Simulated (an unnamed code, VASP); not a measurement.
# Ag2Pt (Ag-Pt-Ag stack, (100) layers) in two plane-wave programs

Wanted: the spread between two codes on one cell, functional and k mesh. Of the first pair: The structure shown is the start of the unnamed-code relaxation below; VASP solves that cell, so the two are compared at the walk's first step.

Method: plane waves, with VASP 6.6.1 beside it; LDA, in the unnamed code.

## 1. Set-up

The cell holds 3 atoms: 2 Ag and 1 Pt. Cell: a = 2.772 Å, b = 2.772 Å, c = 31.640 Å, α = 90.0°, β = 90.0°, γ = 90.0°. It derives from Ag2Pt. Vacuum lies along c. The height across the vacuum is the one that the program set for its solve, not the one typed.

## 2. The unnamed code: relaxation, LDA

The unnamed code runs on its default PAW (the set named soft_2) files.

The two programs are compared at the cell with which this relaxation starts, whose forces are those of its first step.

Input file input.yaml:

```yaml
crystal:
  lattice:
    - [2.77186, 0.0, 0.0]
    - [0.0, 2.77186, 0.0]
    - [0.0, 0.0, 14.92]
  atoms:
    - { symbol: Ag, position: [0.0, 0.0, 0.36863271] }
    - { symbol: Pt, position: [0.5, 0.5, 0.5] }
    - { symbol: Ag, position: [0.0, 0.0, 0.63136729] }
  periodic: [true, true, false]
kpoints:
  mp_grid: { grid: [10, 10, 1] }
hamiltonian:
  xc: lda
scf:
  occupations: { method: gaussian, width: 0.1 }
output:
  forces: true
  stress: true
  eigenvalues: true
  write_density: true
  write_potential: true
  elf: true
  volumetric_format: npy
relax:
  adjacent_minimum: "off"
  f_tol: 0.005
  max_steps: 80
  cell: { stress_2d_tol: 0.02 }
```

The run is started by

```sh
$ dft run input.yaml --threads 4 --pin off --max-ram 8192MiB --backend cpu --events-out ev --progress --plain --runs-dir out
```

Numbers of over 12 decimals in the logs are rounded to 6 here.

What it wrote:

```text
Warning: crystal.periodic: the lattice vector that does not repeat stood 0.000° off the slab's normal, 14.920 Å along it as the deck builds it. The run solves the slab on a vector along the normal, 31.640 Å long, with every atom where it was (on the deck's vector they left 11.00 Å outside them, and the widest stretch free of ions among them is 1.96 Å). A fractional position that the run reports is one of the run's ce [...]
crystal.periodic: the lattice vector that does not repeat stood 0.000° off the slab's normal, 14.920 Å along it as the deck builds it. The run solves the slab on a vector along the normal, 31.640 Å long, with every atom where it was (on the deck's vector they left 11.00 Å outside them, and the widest stretch free of ions among them is 1.96 Å). A fractional position that the run reports is one of the run's cell, which [...]
Engine: dft, aarch64-unknown-linux-gnu
Pseudopotentials: kind: paw
Pseudopotential: Ag, paw, valence charge 19, recommended cutoff 420 eV (normal), Ag.paw
Pseudopotential: Pt, paw, valence charge 18, recommended cutoff 420 eV (normal), Pt.paw
Functional definition: SPW92
  exchange = slater_x
  correlation = pw_c
Crystal: 3 atoms, lattice volume = 243.097 Å³
Basis set: ecut = 420 eV, 4845 PW (Γ)
Bands: 34, of which v1, the nominal top of the filled ones, is band 28 counted from 1 (27 counted from 0)
Symmetry: 16 space group operations
Space group: P4/mmm (ITA 123), of the structure as read, at distance tolerance 6.2e-5 Å
k-points: 21 of 100
Non-local potential: Ag, projectors of the file, l = 0: 3, l = 1: 2, l = 2: 2, l = 3: 1
Non-local potential: Pt, projectors of the file, l = 0: 3, l = 1: 2, l = 2: 2, l = 3: 1
PAW form: soft (Blöchl's): semilocal exchange-correlation on the pseudo side does not see the compensation charge
PAW frozen core: Ag, regenerated for the run's functional, and the local potential with it (the file was generated under x = pbe(κ = 0.804, μ = 0.219515), c = pbe(β = 0.066725))
PAW frozen core: Pt, regenerated for the run's functional, and the local potential with it (the file was generated under x = pbe(κ = 0.804, μ = 0.219515), c = pbe(β = 0.066725))
PAW one-centre angular grid: Ag, 590 points (default); XC on 64 Gauss nodes
PAW one-centre angular grid: Pt, 590 points (default); XC on 64 Gauss nodes
Initial density: superposition of atomic densities (neutral atoms: chi_scale 0, normalization atom), corrected by the library's trained network
Initial wavefunctions: pseudopotential atomic-orbital guess
Functional: x = slater, c = lda
SCF iter   1: F=—  HF=-27159.926685 eV  |F-HF|=—  |Δ(HF+E_count)|=         —  Δρ=5.19e-3  dr2=5.30e-2  ethr=1.77e-3  ⟨swp⟩=14.5  Hψ=5338  notcnv=0  defer=1
preconditioner: auto → LDOS  [metal: Δε(μ)=0.070 eV  Ē_g=8.508 eV  σ=0.100 eV  W_gap=0.36  n_scr=20 (ndim 8)  ℏωp=13.5 eV  f_vac=0.756  D(μ)=1.39/eV (n_scr^D=10)  β→1.0]
[...]
SCF iter   4: F=-27159.971081 eV  HF=-27159.971081 eV  |F-HF|=8.29e-10  |Δ(HF+E_count)|=   9.62e-9  Δρ=8.91e-7  dr2=1.49e-9  ethr=1.00e-11  ⟨swp⟩=18.0  Hψ=7361  notcnv=0
SCF 6 converged in 4 iterations: F = -27159.971081 eV  dr2 = 1.49e-9
relax step   6: F+E_penalty+E_count = -27159.97108068 eV  Δ(F+E_penalty+E_count) = -1.127e-5 eV  max|allowed force component| = 2.868e-5 eV/Å  Δτ_max = 0.0005 Å  P = -0.000 N/m  Ω = 229.362 Å³  energy of the carried Pulay correction = +5.154e-4 eV  fix = [c, alpha, beta]  reactions: c -0.000 N/m  (4 SCF iters, dr2 threshold 5.61e-9 eV, accepted)
Initial wavefunctions: pseudopotential atomic-orbital guess (no wavefunctions were taken with the density)
iter 1 solved again at ethr=1.50e-6 eV; its pass at ethr=3.10e-3 eV (dr2=8.39e-4 eV) is discarded
SCF iter   1: F=—  HF=-27159.970265 eV  |F-HF|=—  |Δ(HF+E_count)|=         —  Δρ=5.16e-5  dr2=8.87e-7  ethr=1.50e-6  ⟨swp⟩=5.2  Hψ=8035  notcnv=0
eigensolver tolerance schedule: the retry pair's looser diagonalisation over-reported the residual by 945.45 of it (diagonalisation noise at 0.84 of the residual, at the tolerance the schedule requests for it); recorded, not acted on — ethr = c·dr2/N_el stays at c = 1.0e-1
preconditioner: auto → LDOS  [metal: Δε(μ)=0.062 eV  Ē_g=8.819 eV  σ=0.100 eV  W_gap=0.33  n_scr=20 (ndim 8)  ℏωp=13.9 eV  f_vac=0.750  D(μ)=0.97/eV (n_scr^D=8)  β→1.0]
SCF iter   2: F=—  HF=-27159.970443 eV  |F-HF|=—  |Δ(HF+E_count)|=   1.78e-4  Δρ=2.16e-5  dr2=8.39e-7  ethr=1.58e-9  ⟨swp⟩=4.6  Hψ=2316  notcnv=0
SCF iter   3: F=—  HF=-27159.970443 eV  |F-HF|=—  |Δ(HF+E_count)|=   1.78e-7  Δρ=1.37e-5  dr2=3.63e-7  ethr=1.50e-9  ⟨swp⟩=3.0  Hψ=1492  notcnv=0
SCF iter   4: F=—  HF=-27159.970443 eV  |F-HF|=—  |Δ(HF+E_count)|=   5.89e-8  Δρ=5.37e-6  dr2=5.05e-8  ethr=6.48e-10  ⟨swp⟩=3.3  Hψ=1450  notcnv=0
SCF iter   5: F=—  HF=-27159.970443 eV  |F-HF|=—  |Δ(HF+E_count)|=   8.55e-9  Δρ=8.64e-7  dr2=2.03e-9  ethr=9.02e-11  ⟨swp⟩=3.0  Hψ=1482  notcnv=0
SCF iter   6: F=—  HF=-27159.970443 eV  |F-HF|=—  |Δ(HF+E_count)|=  5.28e-10  Δρ=1.89e-7  dr2=8.02e-11  ethr=3.63e-12  ⟨swp⟩=4.0  Hψ=1758  notcnv=0
SCF iter   7: F=-27159.970443 eV  HF=-27159.970443 eV  |F-HF|=2.73e-10  |Δ(HF+E_count)|=  1.46e-11  Δρ=3.98e-8  dr2=1.57e-12  ethr=1.00e-12  ⟨swp⟩=14.1  Hψ=6001  notcnv=0
SCF 7 converged in 7 iterations: F = -27159.970443 eV  dr2 = 1.57e-12
relax step   7: F+E_penalty+E_count = -27159.97044288 eV  Δ(F+E_penalty+E_count) = +6.378e-4 eV  max|allowed force component| = 7.803e-6 eV/Å  Δτ_max = 0.0000 Å  P = +0.007 N/m  Ω = 229.362 Å³  fix = [c, alpha, beta]  reactions: c +0.000 N/m  stress off target by 7.00e-3 N/m on what of the cell is left free  SCF on the basis re-selected at this cell (its energy is not comparable with the rows above)  (7 SCF iters)
basis re-selected at this cell: Δ(F+E_penalty+E_count) = +6.378e-4 eV, ΔP = +0.007 N/m vs the last step (what re-selecting the basis moved, of the pressure what is left beyond the Pulay correction that the steps carried, after the strain that the cell walked since its last selection, with what the two solves' SCF thresholds leave and, on support functions, any second-order correction that the steps lacked; it is no measure of the basis error at this ecutwfc). The dense FFT grid was sized anew with the basis: this SCF ran on 18×18×216 points, the steps before it on 20×20×216, so part of this shift can come from that change (see relax.cell in the input reference). [rest of the remark cut]
WARN: The output density's exchange-correlation potential varies sharply where the density is thin. Do not read a vacuum level from v_tot or v_xc, or from such a field of the output density. On a cell that repeats whose density bears no net charge and no dipole along the vacuum's axis use v_es (v_loc + v_h of the components); under efield.dipole_correction with no amplitude use v_es + v_field, which holds any externa [...]
SCF converged after 7 iterations
Free energy (F): -27159.970443 eV
Harris-Foulkes:  -27159.970443 eV  (|F-HF|=2.73e-10)
Internal energy: -27159.965608 eV  (E = F + TS)
E sigma→0 (E₀):  -27159.968025 eV
Entropy (-TS):   -0.004835 eV (-1.612 meV/atom)
Fermi energy:    -5.043210 eV
--- Per-component energies (eV) ---
  E_band       = -1937.598939
  E_kinetic    = 1696.803543
  E_local      = -236889.208265  (includes V_loc(G=0)·N_el)
  E_nonlocal   = 381.556359
  E_hartree    = 117384.092754
  E_xc         = -627.442507
  E_vxc        = -771.547215  (∫ρ·V_xc dr)
  E_paw        = -16719.613249  (= ΣΔE_a)
  E_vpaw       = -1123.389387  (= ΣTr[D̂ρ^β])
  E_aug_tail   = 0.000685  (compensation charges beyond the density's cutoff)
  E_ewald      = 107611.931587
  E_core_change = 1.913484  (= ΣΔE_core)
  E_smearing   = -0.004835  (= −TS)
  E_closure    = 0.000000  (closes the sum)
  Σ components = -27159.970443   (vs F -27159.970443, Δ=0.00e0)
--- Forces (eV/Å), atoms counted from 1 ---
  atom   1  Ag     0.00000000    -0.00000000     0.00000780
  atom   2  Pt     0.00000000    -0.00000000     0.00000000
  atom   3  Ag    -0.00000000    -0.00000000    -0.00000780
  max |Σ_I F_I| component: 1.69e-21 eV/Å
--- 2D stress c σ (N/m, compression-positive) ---
        0.007002       0.000000      -0.000000
        0.000000       0.007002      -0.000000
       -0.000000      -0.000000       0.000000
  P = ½ c Tr σ = 0.0070 N/m
--- Band table (eV; the first three rows and the last of 21) ---
  k-point 0: bands = [... 24 lower, -7.7554, -7.7235, -5.8237, -5.7339, -5.7339, -4.9911, -4.0126, -0.2648 (-0.2821°), ... 2 higher]
  k-point 1: bands = [... 24 lower, -7.8639, -7.8521, -6.1344, -5.7060, -5.4694, -5.1813, -3.2857, -0.0679 (-0.0842°), ... 2 higher]
  k-point 2: bands = [... 24 lower, -8.1364, -7.8016, -6.4145, -5.6578, -5.6260, -4.6454, -1.9810, 0.5171 (0.5038°), ... 2 higher]
  k-point 20: bands = [... 24 lower, -6.8665, -5.8911, -3.6117, -1.2871, -1.2871, 1.9625, 1.9625, 3.7778, ... 2 higher]
  ° read free of the cell's end (the report's vacuum.weakly_bound_levels)
--- Relaxed structure (6 steps of the walk, 5 accepted, 1 SCFs on fresh bases) ---
  F+E_penalty+E_count = -27159.97044288 eV   max|allowed force component| = 7.803e-6 eV/Å   (the final SCF, on the basis selected at the relaxed cell)
  cell:  # Å, volume = 229.3617 Å³
    - [2.692416, 0, 0]
    - [0, 2.692416, 0]
    - [0, 0, 31.640000]
  atoms:
    - { symbol: Ag, position: [0, 0, 0.170631] }
    - { symbol: Pt, position: [0.5, 0.5, 0.235777] }
    - { symbol: Ag, position: [0, 0, 0.300924] }
```

The job ended after 22 s (4 threads of Arm Neoverse V2, shared host; peak memory 0.62 GiB).

Reading the cycles: dr2 is the Hartree energy of the density residual (eV), the measure of convergence; HF is the Harris–Foulkes estimate of the energy, which meets the free energy F at convergence.

## 3. VASP: single point, LDA, start cell, pair 1

The same cell, functional (in two slightly different forms), mesh and smearing now go to VASP, with its own data sets.

Lines of VASP's logs that name or quote its potential files are left out.

Input file INCAR:

```
SYSTEM = Ag2Pt
PREC = Accurate
ENCUT = 400
EDIFF = 1E-06
NELM = 120
ISMEAR = 0
SIGMA = 0.1
LREAL = .FALSE.
ALGO = Normal
GGA = PW92
NBANDS = 22
LASPH = .TRUE.
LORBIT = 11
LWAVE = .FALSE.
LCHARG = .FALSE.
ISIF = 2
LDIPOL = .TRUE.
IDIPOL = 3
DIPOL = 0.5 0.5 0.236
LVHAR = .TRUE.
GGA_COMPAT = .FALSE.
NELMDL = -8
KPAR = 2
```

Input file POSCAR:

```
Ag2Pt
1.0
    2.7718600000      0.0000000000      0.0000000000
    0.0000000000      2.7718600000      0.0000000000
    0.0000000000      0.0000000000     31.6400000000
Ag Pt
2 1
Direct
    0.0000000000      0.0000000000      0.1738305941
    0.0000000000      0.0000000000      0.2977243994
    0.5000000000      0.5000000000      0.2357774968
```

Input file KPOINTS:

```
Automatic mesh
0
Gamma
10 10 1
0 0 0
```

Potentials, in the order of the species: Ag and Pt (LDA family, release 64).

The run is started by

```sh
$ mpirun -np 2 vasp_std
```

What it wrote:

```text
[banner, memory and clock lines left out]
running    2 mpi-ranks, on    1 nodes
 distrk:  each k-point on    1 cores,    2 groups
 distr:  one band on    1 cores,    1 groups

 POSCAR found type information on POSCAR AgPt
 POSCAR found :  2 types and       3 ions
|                                                                             |
|               ----> ADVICE to this user running VASP <----                  |
|                                                                             |
|     You enforced a specific xc type in the INCAR file but a different       |
|     [... a line on the potential file left out ...]
|     I HOPE YOU KNOW WHAT YOU ARE DOING!                                     |
|                                                                             |

 LDA part: xc-table for (Slater(with rela. corr.)+PW92), standard interpolation
 POSCAR, INCAR and KPOINTS ok, starting setup
 FFT: planning ... GRIDC
 FFT: planning ... GRID_SOFT
 FFT: planning ... GRID
 WAVECAR not read
 entering main loop
       N       E                     dE             d eps       ncg     rms          rms(c)
DAV:   1     0.190973345897E+03    0.19097E+03   -0.10994E+04   932   0.923E+02
DAV:   2    -0.558718169195E+01   -0.19656E+03   -0.18714E+03  1304   0.214E+02
DAV:   3    -0.144607657898E+02   -0.88736E+01   -0.85694E+01  1068   0.500E+01
DAV:   4    -0.145784981535E+02   -0.11773E+00   -0.11267E+00  1208   0.598E+00
DAV:   5    -0.145806767956E+02   -0.21786E-02   -0.21784E-02  1180   0.729E-01
DAV:   6    -0.145807522947E+02   -0.75499E-04   -0.75499E-04  1222   0.127E-01
DAV:   7    -0.145807552913E+02   -0.29966E-05   -0.29963E-05  1128   0.228E-02
DAV:   8    -0.145807554315E+02   -0.14016E-06   -0.14049E-06   906   0.481E-03    0.138E+01
DAV:   9    -0.137996108396E+02    0.78114E+00   -0.26030E+00  1044   0.185E+01    0.803E+00
DAV:  10    -0.138406197795E+02   -0.41009E-01   -0.12001E+00  1014   0.112E+01    0.403E+00
DAV:  11    -0.137156060671E+02    0.12501E+00   -0.64860E-01  1016   0.106E+01    0.952E-01
DAV:  12    -0.136975093228E+02    0.18097E-01   -0.71975E-02  1002   0.296E+00    0.158E-01
DAV:  13    -0.136976651078E+02   -0.15578E-03   -0.47694E-03  1062   0.435E-01    0.116E-01
DAV:  14    -0.136975197338E+02    0.14537E-03   -0.72776E-04  1124   0.289E-01    0.468E-02
DAV:  15    -0.136976453091E+02   -0.12558E-03   -0.12676E-04  1006   0.124E-01    0.191E-02
DAV:  16    -0.136977299591E+02   -0.84650E-04   -0.24882E-05  1098   0.453E-02    0.808E-03
DAV:  17    -0.136979269312E+02   -0.19697E-03   -0.32223E-05   960   0.194E-02    0.450E-03
DAV:  18    -0.136980167714E+02   -0.89840E-04   -0.10636E-05  1008   0.134E-02    0.305E-03
DAV:  19    -0.136980542795E+02   -0.37508E-04   -0.22950E-06   760   0.521E-03    0.150E-03
DAV:  20    -0.136980817206E+02   -0.27441E-04   -0.12197E-06   720   0.293E-03    0.101E-03
DAV:  21    -0.136980921729E+02   -0.10452E-04   -0.36570E-07   690   0.153E-03    0.545E-04
DAV:  22    -0.136980948570E+02   -0.26841E-05   -0.97204E-08   684   0.159E-03    0.235E-04
DAV:  23    -0.136980967733E+02   -0.19163E-05   -0.51133E-08   642   0.666E-04    0.204E-04
DAV:  24    -0.136980970290E+02   -0.25578E-06   -0.70942E-09   666   0.262E-04
   1 F= -.13698097E+02 E0= -.13694610E+02  d E =-.697398E-02
```

From OUTCAR (step 3):

```text
ion  position               nearest neighbor table
   1  0.000  0.000  0.174-   3 2.77   3 2.77   3 2.77   3 2.77
   2  0.000  0.000  0.298-   3 2.77   3 2.77   3 2.77   3 2.77
   3  0.500  0.500  0.236-   2 2.77   2 2.77   2 2.77   2 2.77   1 2.77   1 2.77   1 2.77   1 2.77

  LATTYP: Found a simple tetragonal cell.
 ALAT       =     2.7718600000
 C/A-ratio  =    11.4147179150

 Subroutine GETGRP returns: Found 16 space group operations
 (whereof  8 operations were pure point group operations)

The static configuration has the point symmetry C_4v.
 The point group associated with its full space group is D_4h.

 Found     21 irreducible k-points:

   k-points           NKPTS =     21   k-points in BZ     NKDIM =     21   number of bands    NBANDS=     22

   dimension x,y,z NGX =    18 NGY =   18 NGZ =  210
   dimension x,y,z NGXF=    36 NGYF=   36 NGZF=  420

   ENCUT  =  400.0 eV  29.40 Ry    5.42 a.u.   4.52  4.52 51.60*2*pi/ulx,y,z

   NELECT =      32.0000    total number of electrons

 k-points in reciprocal lattice and weights: Automatic mesh
   0.00000000  0.00000000  0.00000000       0.010
   0.10000000  0.00000000  0.00000000       0.040
   0.20000000  0.00000000  0.00000000       0.040
   0.30000000  0.00000000  0.00000000       0.040
   0.40000000  0.00000000  0.00000000       0.040
   0.50000000  0.00000000  0.00000000       0.020
   0.10000000  0.10000000  0.00000000       0.040
   0.20000000  0.10000000  0.00000000       0.080
   0.30000000  0.10000000  0.00000000       0.080
[...]
0.50000000  0.40000000  0.00000000       0.040
   0.50000000  0.50000000  0.00000000       0.010

 dipolmoment           0.000000      0.000000      0.000000 electrons x Angstroem

 average (electrostatic) potential at core
       1 -81.0887       2 -81.0887       3 -75.6037

 E-fermi :  -2.1960

 k-point     1 :       0.0000    0.0000    0.0000
  band No.  band energies     occupation
    ...
     14      -4.8410      2.00000
     15      -2.8474      2.00000
     16      -2.8474      2.00000
     17      -2.5586      2.00000
     18      -2.2749      1.73594
     19      -0.6454      0.00000
     20       2.5596      0.00000
     21       2.7419      0.00000
     22       2.9218      0.00000

 k-point     2 :       0.1000    0.0000    0.0000
  band No.  band energies     occupation
    ...
     14      -4.7949      2.00000
     15      -3.1666      2.00000
     16      -2.8147      2.00000
     17      -2.4241      1.99874
     18      -2.2500      1.55511
     19      -0.0308      0.00000
     20       2.7512      0.00000
     21       2.9533      0.00000
     22       3.1152      0.00000

 k-point     3 :       0.2000    0.0000    0.0000
  band No.  band energies     occupation
    ...
     13      -5.2955      2.00000
     14      -4.5711      2.00000
     15      -3.3979      2.00000
     16      -2.7680      2.00000
     17      -2.7584      2.00000
     18      -1.4876      0.00000
     19       1.1480      0.00000
     20       3.3224      0.00000
     21       3.5789      0.00000
     22       3.6944      0.00000

  Total       -1.4313504     -1.4313504      0.3321588      0.0000000      0.0000000      0.0000000
  in kB       -9.4336005     -9.4336005      2.1891588      0.0000000      0.0000000      0.0000000
  external PRESSURE =      -5.5593474 kB  Pullay stress =       0.0000000 kB

  energy-cutoff  :      400.00
  volume of cell :      243.10
      direct lattice vectors                 reciprocal lattice vectors
     2.771860000  0.000000000  0.000000000     0.360768581  0.000000000  0.000000000
     0.000000000  2.771860000  0.000000000     0.000000000  0.360768581  0.000000000
     0.000000000  0.000000000 31.640000000     0.000000000  0.000000000  0.031605563

 POSITION                                       TOTAL-FORCE (eV/Angst)
 -----------------------------------------------------------------------------------
      0.00000      0.00000      5.50000         0.000000      0.000000     -0.113900
      0.00000      0.00000      9.42000         0.000000      0.000000      0.113900
      1.38593      1.38593      7.46000         0.000000     -0.000000     -0.000000
 -----------------------------------------------------------------------------------
    total drift:                                0.000000      0.000000      0.000064

  FREE ENERGIE OF THE ION-ELECTRON SYSTEM (eV)
  ---------------------------------------------------
  free  energy   TOTEN  =       -13.6980970290 eV

  energy  without entropy=      -13.6911230530  energy(sigma->0) =      -13.69461004

 vacuum level on the upper side and lower side of the slab         2.790         2.790

 total charge
# of ion       s       p       d       tot
------------------------------------------
    1        0.426   0.292   9.182   9.900
    2        0.426   0.292   9.182   9.900
    3        0.632   0.486   8.173   9.291
--------------------------------------------------
tot          1.484   1.070  26.537  29.091

[... 3 further parts left out ...]
```

The run ends at a pressure of -0.56 GPa, with forces up to 0.11 eV/Å.

## 4. Comparison

Known differences besides the potentials themselves: the unnamed code cuts the interaction across the vacuum, VASP repeats the sheet with a dipole correction (LDIPOL); the data sets hold 56 valence electrons in the unnamed code (on its default PAW (the set named soft_2) files) and 32 in VASP; the cutoff is 420 eV in the unnamed code and 400 eV in VASP; VASP's log shows a relativistic correction to its local exchange, the unnamed code's none. Total energies have different zeros and are not compared.

Forces (eV/Å; atoms numbered as in POSCAR):

```tsv
atom	unnamed code x, y, z	VASP x, y, z
Ag1	0.000, 0.000, -0.099	0.000, 0.000, -0.114
Ag2	0.000, 0.000, 0.099	0.000, 0.000, 0.114
Pt3	0.000, 0.000, 0.000	0.000, 0.000, 0.000
```

The forces differ by 7.2 meV/Å r.m.s., which is 13.5 % of the r.m.s. force of 0.054 eV/Å (both taken over all components). Where the cell holds vacuum, a pressure given here is an average over it and none of the material.

## 5. The unnamed code: relaxation, LDA

This run makes the geometry at which the two programs are then compared.

The structure compared here is the end of the unnamed-code relaxation.

This is the run of step 2 again, met here at its other cell.

(Part 1 of 2 ends here.)

[Lines on the potential files, build, host, timing and source positions are cut from VASP's logs without a mark.]

[Logs are printed without paths, hosts, clocks, repeated set-up lines and the standing remarks that a program may print on its own settings, such as how far it seeks lower states.]

[Hosts, paths, dates, database ids (printed as entryN), source tags and the programs' standing remarks are cut or masked in the printed files.]

[VASP runs that did not converge can be left out without a line of their own.]
